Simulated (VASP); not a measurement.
# Mg16HCSO in VASP: single point with PBE

Aim: the single point of Mg16HCSO with PBE.

Everything below comes from runs of VASP 6.6.1. Logs are shortened: lines on timing, memory, paths and dates and some standing lists are left out, and cuts for length are marked.

## (1) The cell of the first run

The cell holds a slab with vacuum, 20 atoms: a = 6.380 Å, b = 6.380 Å, c = 25.095 Å, α = 90.00°, β = 90.00°, γ = 60.00°.

## (2) Single point, PBE

The input, INCAR:

```
ALGO = Normal ; DIPOL = 0.5 0.5 0.502
EDIFF = 1E-6 ; ENCUT = 520
GGA = PE ; IDIPOL = 3
ISIF = 2 ; ISMEAR = -1
LASPH = True ; LCHARG = False
LDIPOL = True ; LREAL = Auto
LWAVE = False ; NBANDS = 40
NELM = 60 ; PREC = Accurate
SIGMA = 0.05
```

The input, KPOINTS:

```
k-points
0
Gamma
  6 6 1
```

The input, POSCAR:

```
Mg16HCSO
1.0
    6.3800000000      0.0000000000      0.0000000000
    3.1900000000      5.5252420761      0.0000000000
    0.0000000000      0.0000000000     25.0950000000
O H S C Mg
1 1 1 1 16
Direct
    0.6784981411      0.6585154819      0.7158951474
    0.4626823251      0.2799970112      0.7256663709
    0.3610751918      0.3208231511      0.6760579511
    0.6919394093      0.6533985515      0.6689311332
    0.0097037088     -0.0037181005      0.6036926221
    0.5136808203     -0.0132289854      0.6081461015
   -0.0030358176      0.5029105966      0.6065180099
    0.5126557762      0.5009134026      0.6076808927
    0.8346388521      0.3341834324      0.5044478099
    0.3356444613      0.3325948574      0.5051760128
    0.8346651995      0.8325637271      0.5045615718
    0.3408862456      0.8302068894      0.5044644073
    0.0000000000      0.0000000000      0.4022713690
    0.5000000000      0.0000000000      0.4022713690
    0.0000000000      0.5000000000      0.4022713690
    0.5000000000      0.5000000000      0.4022713690
    0.8333333330      0.3333333330      0.2988643160
    0.3333333330      0.3333333330      0.2988643160
    0.8333333330      0.8333333330      0.2988643160
    0.3333333330      0.8333333330      0.2988643160
```

Potentials or basis: VASP PAW PBE potentials, release 64 (O, H, S, C, Mg).

The run is started by

```sh
$ cat potpaw_PBE.64/O/POTCAR potpaw_PBE.64/H/POTCAR potpaw_PBE.64/S/POTCAR potpaw_PBE.64/C/POTCAR potpaw_PBE.64/Mg/POTCAR > POTCAR
$ mpirun -np 1 vasp_std > vasp.out
```

OUTCAR:

```text
EDIFF = 1E-6
   ENCUT = 520
   GGA = PE
   ISIF = 2
   ISMEAR = -1
   LASPH = True
   LREAL = Auto
   NELM = 60
   PREC = Accurate

 ion  position               nearest neighbor table
   1  0.678  0.659  0.716-   4 1.18
   2  0.463  0.280  0.726-   3 1.37
   3  0.361  0.321  0.676-   2 1.37   8 2.51   6 2.51   7 2.66
   4  0.692  0.653  0.669-   1 1.18   7 2.30   6 2.39   8 2.39
   5  0.010  0.996  0.604-  12 3.09   9 3.11  11 3.11   8 3.19   6 3.19   7 3.19   7 3.19   8 3.20
                             6 3.20
   6  0.514  0.987  0.608-   4 2.39   3 2.51   7 3.09   8 3.10  11 3.15  12 3.18   5 3.19   5 3.20
                            10 3.21   8 3.28   7 3.30
   7  0.997  0.503  0.607-   4 2.30   3 2.66   6 3.09   8 3.10  11 3.14   9 3.15  10 3.16   5 3.19
                             5 3.19   8 3.28   6 3.30
   8  0.513  0.501  0.608-   4 2.39   3 2.51   7 3.10   6 3.10   9 3.14  12 3.17   5 3.19   5 3.20
                            10 3.20   6 3.28   7 3.28
   9  0.835  0.334  0.504-   5 3.11   8 3.14   7 3.15  15 3.15  12 3.16  13 3.16  16 3.16  11 3.18
                            10 3.19  10 3.19  11 3.20  12 3.22
  10  0.336  0.333  0.505-   7 3.16  16 3.17  14 3.17  15 3.18  11 3.19  12 3.19   9 3.19   9 3.19
                            12 3.19  11 3.19   8 3.20   6 3.21
  11  0.835  0.833  0.505-   5 3.11   7 3.14   6 3.15  15 3.16  13 3.16  12 3.16  14 3.16   9 3.18
                            10 3.19  10 3.19   9 3.20  12 3.22
  12  0.341  0.830  0.504-   5 3.09  14 3.14  16 3.15   9 3.16  11 3.16   8 3.17   6 3.18  13 3.18
                            10 3.19  10 3.19  11 3.22   9 3.22
  13  0.000  0.000  0.402-  11 3.16   9 3.16  12 3.18  17 3.18  20 3.18  19 3.18  15 3.19  15 3.19
                            16 3.19  16 3.19  14 3.19  14 3.19
  14  0.500  0.000  0.402-  12 3.14  11 3.16  10 3.17  18 3.18  19 3.18  20 3.18  16 3.19  15 3.19
                            16 3.19  15 3.19  13 3.19  13 3.19
  15  0.000  0.500  0.402-   9 3.15  11 3.16  10 3.18  19 3.18  18 3.18  17 3.18  13 3.19  13 3.19
                            14 3.19  14 3.19  16 3.19  16 3.19
  16  0.500  0.500  0.402-  12 3.15   9 3.16  10 3.17  20 3.18  17 3.18  18 3.18  14 3.19  13 3.19
                            14 3.19  13 3.19  15 3.19  15 3.19
  17  0.833  0.333  0.299-  13 3.18  16 3.18  15 3.18  19 3.19  19 3.19  20 3.19  20 3.19  18 3.19
                            18 3.19
  18  0.333  0.333  0.299-  14 3.18  15 3.18  16 3.18  20 3.19  19 3.19  20 3.19  19 3.19  17 3.19
                            17 3.19
  19  0.833  0.833  0.299-  15 3.18  14 3.18  13 3.18  17 3.19  17 3.19  18 3.19  18 3.19  20 3.19
                            20 3.19
  20  0.333  0.833  0.299-  16 3.18  13 3.18  14 3.18  18 3.19  17 3.19  18 3.19  17 3.19  19 3.19
                            19 3.19

  LATTYP: Found a hexagonal cell.
 ALAT       =     6.3800000000
 C/A-ratio  =     3.9333855800

  Lattice vectors:

 A1 = (  -3.1900000000,  -5.5252420761,   0.0000000000)
 A2 = (   6.3800000000,   0.0000000000,   0.0000000000)
 A3 = (   0.0000000000,   0.0000000000,  25.0950000000)

Analysis of symmetry for initial positions (statically):
=====================================================================
 Subroutine PRICEL returns:
 Original cell was already a primitive cell.

 Routine SETGRP: Setting up the symmetry group for a
 hexagonal supercell.

 Subroutine GETGRP returns: Found  1 space group operations
 (whereof  1 operations were pure point group operations)
 out of a pool of 24 trial point group operations.

The static configuration has the point symmetry C_1 .

Analysis of symmetry for dynamics (positions and initial velocities):
=====================================================================
 Subroutine PRICEL returns:
 Original cell was already a primitive cell.

 Routine SETGRP: Setting up the symmetry group for a
 hexagonal supercell.

 Subroutine GETGRP returns: Found  1 space group operations
 (whereof  1 operations were pure point group operations)
 out of a pool of 24 trial point group operations.

The dynamic configuration has the point symmetry C_1 .

 Subroutine INISYM returns: Found  1 space group operations
 (whereof  1 operations are pure point group operations),
 and found     1 'primitive' translations

----------------------------------------------------------------------------------------

                                     Primitive cell

  volume of cell :     884.6250

  direct lattice vectors                    reciprocal lattice vectors
     6.380000000  0.000000000  0.000000000     0.156739812 -0.090493773  0.000000000
     3.190000000  5.525242076  0.000000000     0.000000000  0.180987545  0.000000000
     0.000000000  0.000000000 25.095000000     0.000000000  0.000000000  0.039848575

  length of vectors
     6.380000000  6.380000000 25.095000000     0.180987545  0.180987545  0.039848575

  position of ions in fractional coordinates (direct lattice)
     0.678498141  0.658515482  0.715895147
     0.462682325  0.279997011  0.725666371
     0.361075192  0.320823151  0.676057951
     0.691939409  0.653398551  0.668931133
     0.009703709  0.996281899  0.603692622
     0.513680820  0.986771015  0.608146101
[... 12 lines left out ...]
     0.833333333  0.833333333  0.298864316
     0.333333333  0.833333333  0.298864316

  ion indices of the primitive-cell ions
   primitive index   ion index
                 1           1
                 2           2
                 3           3
                 4           4
                 5           5
                 6           6
[... 12 lines left out ...]
                19          19
                20          20

----------------------------------------------------------------------------------------

 KPOINTS: k-points

Automatic generation of k-mesh.
 Grid dimensions read from file:
 generate k-points for:    6    6    1

 Generating k-lattice:

  Cartesian coordinates                     Fractional coordinates (reciprocal lattice)
     0.026123302 -0.015082295  0.000000000     0.166666667  0.000000000  0.000000000
     0.000000000  0.030164591  0.000000000     0.000000000  0.166666667  0.000000000
     0.000000000  0.000000000  0.039848575     0.000000000  0.000000000  1.000000000

  Length of vectors
     0.030164591  0.030164591  0.039848575

  Shift w.r.t. Gamma in fractional coordinates (k-lattice)
     0.000000000  0.000000000  0.000000000

 Subroutine IBZKPT returns following result:
 ===========================================

 Found     20 irreducible k-points:

 Following reciprocal coordinates:
            Coordinates               Weight
  0.000000  0.000000  0.000000      1.000000
  0.166667 -0.000000  0.000000      2.000000
  0.166667  0.166667  0.000000      2.000000
  0.000000  0.166667  0.000000      2.000000
  0.333333  0.000000  0.000000      2.000000
  0.333333  0.333333  0.000000      2.000000
[... 12 lines left out ...]
  0.500000 -0.333333  0.000000      2.000000
 -0.333333  0.333333  0.000000      2.000000
   k-points           NKPTS =     20   k-points in BZ     NKDIM =     20   number of bands    NBANDS=     40
   number of dos      NEDOS =    301   number of ions     NIONS =     20
   total plane-waves  NPLWV = 442368
   dimension x,y,z NGX =    48 NGY =   48 NGZ =  192
   dimension x,y,z NGXF=    96 NGYF=   96 NGZF=  384
   ions per type =               1   1   1   1  16
   NGX,Y,Z   is equivalent  to a cutoff of  12.51, 12.51, 12.72 a.u.
   NGXF,Y,Z  is equivalent  to a cutoff of  25.02, 25.02, 25.44 a.u.
 SYSTEM =  unknown system
   PREC   = accura    normal or accurate (medium, high low for compatibility)
   ISTART =      0    job   : 0-new  1-cont  2-samecut
   ICHARG =      2    charge: 1-file 2-atom 10-const
   ISPIN  =      1    spin polarized calculation?
   LNONCOLLINEAR =      F non collinear calculations
   LSORBIT =      F    spin-orbit coupling
   LASPH  =      T    aspherical Exc in radial PAW
   ENCUT  =  520.0 eV  38.22 Ry    6.18 a.u.  11.86 11.86 46.66*2*pi/ulx,y,z
   NELM   =     60;   NELMIN=  2; NELMDL= -5     # of ELM steps
   EDIFF  = 0.1E-05   stopping-criterion for ELM
   LREAL  =      T    real-space projection
   EDIFFG = 0.1E-04   stopping-criterion for IOM
   NSW    =      0    number of steps for IOM
   IBRION =     -1    ionic relax: 0-MD 1-quasi-New 2-CG
   NFREE  =      0    steps in history (QN), initial steepest desc. (CG)
   ISIF   =      2    stress and relaxation
   ISYM   =      2    0-nonsym 1-usesym 2-fastsym
   POTIM  = 0.5000    time-step for ionic-motion
   TEBEG  =    0.0;   TEEND  =   0.0 temperature during run
   PSTRESS=    0.0 pullay stress
   NELECT =      49.0000    total number of electrons
   NUPDOWN=      -1.0000    fix difference up-down
   EMIN   =  10.00;   EMAX   =-10.00  energy-range for DOS
   EFERMI =   0.00;   METHOD = LEGACY
   ISMEAR =    -1;   SIGMA  =   0.05  broadening in eV -4-tet -1-fermi 0-gaus
   EFERMI_NEDOS =   21; number of points for ismear=-14 and -15
   IALGO  =     38    algorithm
   IMIX   =      4    mixing-type and parameters
     AMIX     =   0.40;   BMIX     =  1.00
     AMIX_MAG =   1.60;   BMIX_MAG =  1.00
  volume/ion in A,a.u.               =      44.23       298.49
  Fermi-wavevector in a.u.,A,eV,Ry     =   0.624052  1.179286  5.298657  0.389440
  Thomas-Fermi vector in A             =   1.684473
   LORBIT       =      0    0 simple, 1 ext, 2 COOP (PROOUT), +10 PAW based schemes
   GGA     = PE    functional components
   LHFCALC =     F    Hartree Fock is set to
   AEXX    =    0.0000 exact exchange contribution
   IVDW    =     0    specifies the selected vdW correction
   LEPSILON=     F    determine dielectric tensor
   LRPA    =     F    only Hartree local field effects (RPA)
 non-spin polarized calculation
  energy-cutoff  :      520.00
  volume of cell :      884.62
 maximum number of plane-waves:     23850
   NGX = 23   NGY = 23   NGZ = 93

 dipolmoment           0.000000      0.000000     -0.015197 electrons x Angstroem

 number of electron      48.9999999 magnetization

 dipolmoment           0.000000      0.000000      0.073544 electrons x Angstroem

 Free energy of the ion-electron system (eV)
  ---------------------------------------------------
  ext. energy  EPLUGINS =         0.00000000
  ---------------------------------------------------
  free energy    TOTEN  =       -45.48608482 eV

  energy without entropy =      -45.42248375  energy(sigma->0) =      -45.45428429

 E-fermi :  -0.7118     XC(G=0):  -4.6035

 val. band max:       -0.7185728570   @ k =   0.0000   0.0000   0.0000
 cond. band min:      -0.6837879153   @ k =   0.5000  -0.3333   0.0000
 fundamental gap:      0.0347849417
 Fermi energy:        -0.7118014229

 k-point     1 :       0.0000    0.0000    0.0000
  band No.  band energies     occupation
      1     -24.6558      2.00000
      2     -14.9180      2.00000
      3     -10.6112      2.00000
      4      -8.1415      2.00000
      5      -7.7537      2.00000
      6      -7.7427      2.00000
[... 28 lines left out ...]
     35       0.7985      0.00000
     36       1.3422      0.00000

 k-point     2 :       0.1667   -0.0000    0.0000
  band No.  band energies     occupation
      1     -24.6557      2.00000
      2     -14.9171      2.00000
      3     -10.6098      2.00000
      4      -8.1061      2.00000
      5      -7.7551      2.00000
      6      -7.7423      2.00000
[... 694 lines left out ...]
 k-point    20 :      -0.3333    0.3333    0.0000
  band No.  band energies     occupation
      1     -24.6556      2.00000
      2     -14.9148      2.00000
      3     -10.6056      2.00000
      4      -7.9682      2.00000
      5      -7.7685      2.00000
      6      -7.7202      2.00000
[... 28 lines left out ...]
     35       1.6871      0.00000
     36       2.1892      0.00000
 [bands above 36 left out]

------------------------ aborting loop because EDIFF is reached ----------------------------------------

 vacuum level on the upper side and lower side of the slab       (xc-potential included)         0.154        -0.251

  FORCE on cell =-STRESS in cart. coord.  units (eV):
  Direction    XX          YY          ZZ          XY          YZ          ZX
  --------------------------------------------------------------------------------------
  -------------------------------------------------------------------------------------
  Total        0.3476679     -0.0854093      0.6423504     -0.4583582      0.0168396     -0.0634057
  in kB        0.6296743     -0.1546879      1.1633849     -0.8301497      0.0304988     -0.1148365
  external PRESSURE =       0.5461238 kB  Pullay stress =       0.0000000 kB

 VOLUME and BASIS-vectors are now :
 -----------------------------------------------------------------------------
  energy-cutoff  :      520.00
  volume of cell :      884.62
      direct lattice vectors                 reciprocal lattice vectors
     6.380000000  0.000000000  0.000000000     0.156739812 -0.090493773  0.000000000
     3.190000000  5.525242076  0.000000000     0.000000000  0.180987545  0.000000000
     0.000000000  0.000000000 25.095000000     0.000000000  0.000000000  0.039848575

 POSITION                                       TOTAL-FORCE (eV/Angst)
 -----------------------------------------------------------------------------------
      6.42948      3.63846     17.96539        -0.036700      0.015595      0.676867
      3.84510      1.54705     18.21060        -0.025047      0.006592     -0.058829
      3.32709      1.77263     16.96567         0.026470     -0.008259      0.055485
      6.49891      3.61019     16.78683         0.033601     -0.007832     -0.690101
      3.24005      5.50470     15.14967         0.005288      0.006648     -0.006048
      6.42508      5.45215     15.26143         0.000633     -0.010079     -0.001668
[... 12 lines left out ...]
      7.97500      4.60437      7.50000        -0.036134     -0.016291     -0.019359
      4.78500      4.60437      7.50000         0.032463     -0.020799     -0.011823
 -----------------------------------------------------------------------------------
    total drift:                               -0.002448      0.004236     -0.013637

  FREE ENERGIE OF THE ION-ELECTRON SYSTEM (eV)
  ---------------------------------------------------
  free  energy   TOTEN  =       -45.4860848203 eV

  energy  without entropy=      -45.4224837506  energy(sigma->0) =      -45.45428429

 vacuum level on the upper side and lower side of the slab         3.245         2.844
```

Run time: 23 min. Hardware: 1 thread of Intel Xeon Platinum 8488C (Sapphire Rapids), shared host; peak memory 1.2 GiB.

Results:

```yaml
Free_energy: -45.4861 eV
Largest_force: 0.691 eV/Å
Band_gap_on_the_k_mesh: zero (an odd number of electrons rules out a gap without spin polarisation)
```

Forces in eV/Å, atoms in the order of the input:
```
O   -0.037  0.016  0.677
H   -0.025  0.007 -0.059
S    0.026 -0.008  0.055
C    0.034 -0.008 -0.690
Mg   0.005  0.007 -0.006
Mg   0.001 -0.010 -0.002
Mg  -0.011  0.001 -0.003
Mg   0.004  0.001 -0.002
Mg  -0.001 -0.001  0.002
Mg   0.000 -0.002 -0.002
Mg   0.001 -0.001  0.000
Mg  -0.002 -0.002  0.000
Mg   0.000 -0.001 -0.023
Mg   0.006 -0.005  0.028
Mg  -0.001  0.005  0.048
Mg   0.006  0.001  0.027
Mg  -0.006  0.040 -0.020
Mg   0.003  0.000 -0.001
Mg  -0.036 -0.016 -0.019
Mg   0.032 -0.021 -0.012
```

Caveat: an odd number of electrons without spin polarisation forces a metal; a magnetic or distorted state may lie lower.

The gap in the log of VASP goes by the Fermi energy; the results here count the filled bands.